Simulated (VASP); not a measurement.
All values below come from HSE06 screened hybrid, VASP's PBE PAW potentials (set 64) (plane waves; VASP).

VASP ran on this input.

**POSCAR**
```
CdS
1
    2.1034150807    -3.6432216091     0.0000000000
    2.1034150807     3.6432216091     0.0000000000
    0.0000000000     0.0000000000     6.8323101022
Cd S
2 2
Direct
  0.6666670000   0.3333330000   0.5000025332
  0.3333330000   0.6666670000   0.0000025332
  0.6666670000   0.3333330000   0.8769974668
  0.3333330000   0.6666670000   0.3769974668
```

File KPOINTS:
```
kpoints
0
Gamma
4 4 4
```

File KPOINTS_OPT:
```
named points and PBE's band edges
7
Reciprocal
  0.000000   0.000000   0.000000 1 ! GAMMA
  0.000000   0.000000   0.500000 1 ! A
 -0.333330   0.666670   0.000000 1 ! K
 -0.333330   0.666670   0.500000 1 ! H
  0.000000   0.500000   0.000000 1 ! M
  0.000000   0.500000   0.500000 1 ! L
  0.000000   0.055560   0.000000 1 ! near an edge
```

### INCAR
```
SYSTEM=CdS
PREC=Accurate; ENCUT=520; LREAL=.False.
LASPH=.True.; ISYM=3
EDIFF=1E-6; NELM=60; ALGO=Normal
LMAXMIX=4
ISMEAR=0; SIGMA=0.05
GGA=PE; LHFCALC=.True.; AEXX=0.25
HFSCREEN=0.2; PRECFOCK=Fast
ISIF=2
LWAVE=.False.; LCHARG=.False.
```

POTCAR, in this order: Cd S (PBE.64 set). Program: vasp_std. Read from the step before: WAVECAR.

Output of the run:

File OSZICAR:
```
       N       E                     dE             d eps       ncg     rms          rms(c)
DAV:   1    -0.152598180333E+02   -0.15260E+02   -0.87624E-01   528   0.797E+00    0.237E+00
DAV:   2    -0.152680429944E+02   -0.82250E-02   -0.83062E-02   582   0.334E+00    0.135E+00
DAV:   3    -0.152659306033E+02    0.21124E-02   -0.76317E-03   606   0.956E-01    0.855E-01
DAV:   4    -0.152655173248E+02    0.41328E-03   -0.10125E-03   588   0.275E-01    0.521E-01
DAV:   5    -0.152654316337E+02    0.85691E-04   -0.16999E-04   582   0.882E-02    0.312E-01
DAV:   6    -0.152654035817E+02    0.28052E-04   -0.22816E-05   588   0.368E-02    0.181E-01
DAV:   7    -0.152653917746E+02    0.11807E-04   -0.49016E-06   582   0.184E-02    0.104E-01
DAV:   8    -0.152653875127E+02    0.42619E-05   -0.22666E-06   498   0.116E-02    0.599E-02
DAV:   9    -0.152653860097E+02    0.15030E-05   -0.90096E-07   354   0.745E-03    0.352E-02
DAV:  10    -0.152653854347E+02    0.57502E-06   -0.34074E-07   306   0.476E-03
   1 F= -.15265385E+02 E0= -.15265385E+02  d E =-.143739E-12
       N       E                     dE             ncg
```

OUTCAR:
```
------------------------ aborting loop because EDIFF is reached ----------------------------------------
  FORCE on cell =-STRESS in cart. coord.  units (eV):
  Direction    XX          YY          ZZ          XY          YZ          ZX
  --------------------------------------------------------------------------------------
  Total       -0.7307982     -0.7307981     -0.8153511      0.0000000      0.0000000      0.0000000
  in kB      -11.1814959    -11.1814948    -12.4751876      0.0000000      0.0000000      0.0000000
  external PRESSURE =     -11.6127261 kB  Pullay stress =       0.0000000 kB
  volume of cell :      104.71
      direct lattice vectors                 reciprocal lattice vectors
     2.103415081 -3.643221609  0.000000000     0.237708669 -0.137241171  0.000000000
     2.103415081  3.643221609  0.000000000     0.237708669  0.137241171  0.000000000
     0.000000000  0.000000000  6.832310102     0.000000000  0.000000000  0.146363380
  FREE ENERGIE OF THE ION-ELECTRON SYSTEM (eV)
  ---------------------------------------------------
  free  energy   TOTEN  =       -15.2653854347 eV

  energy  without entropy=      -15.2653854347  energy(sigma->0) =      -15.26538543

  exchange ACFDT corr.  =         0.00000000  see jH, gK, PRB 81, 115126
```
(Selected blocks of OUTCAR.)

OUTCAR:
```
 val. band max:        0.2142591124   @ k =   0.0000   0.0000   0.0000

 cond. band min:       2.3520900130   @ k =   0.0000   0.0000   0.0000


 Fermi energy:         0.4516464095

 k-point     1 :       0.0000    0.0000    0.0000
  band No.  band energies     occupation
      1     -13.0160      2.00000
      2     -12.6071      2.00000
      3      -8.4649      2.00000
      4      -8.4590      2.00000
      5      -8.4589      2.00000
      6      -8.3849      2.00000
      7      -8.3849      2.00000
      8      -8.0967      2.00000
      9      -8.0967      2.00000
     10      -8.0223      2.00000
     11      -8.0223      2.00000
     12      -7.6766      2.00000
     13      -4.1212      2.00000
     14      -0.5294      2.00000
     15      -0.5294      2.00000
     16       0.1917      2.00000
     17       0.2142      2.00000
     18       0.2143      2.00000
     19       2.3521      0.00000
     20       4.0330      0.00000
     21       7.8551      0.00000
     22       7.8551      0.00000

 k-point     2 :       0.2500   -0.0000    0.0000
  band No.  band energies     occupation
      1     -12.8309      2.00000
      2     -12.5348      2.00000
      3      -8.4102      2.00000
      4      -8.3980      2.00000
      5      -8.3087      2.00000
      6      -8.2932      2.00000
      7      -8.2596      2.00000
      8      -8.1275      2.00000
      9      -8.0863      2.00000
     10      -8.0639      2.00000
     11      -8.0088      2.00000
     12      -7.5610      2.00000
     13      -3.7590      2.00000
     14      -2.1891      2.00000
     15      -1.7132      2.00000
     16      -1.1168      2.00000
     17      -0.2492      2.00000
     18      -0.1568      2.00000
     19       4.1456      0.00000
     20       5.2869      0.00000
     21       6.8323      0.00000
     22       7.7307      0.00000

 k-point     3 :       0.5000   -0.0000    0.0000
  band No.  band energies     occupation
      1     -12.6179      2.00000
...
```

The compound is CdS in the wurtzite structure. Its geometry was relaxed with PBE and held fixed here, so the cell is not at equilibrium under HSE06, as the remaining stress shows, and the band gap belongs to the PBE geometry. The k-mesh is coarse (spacing up to 0.43 per Å, 2π included), so the numbers may not be converged in it.
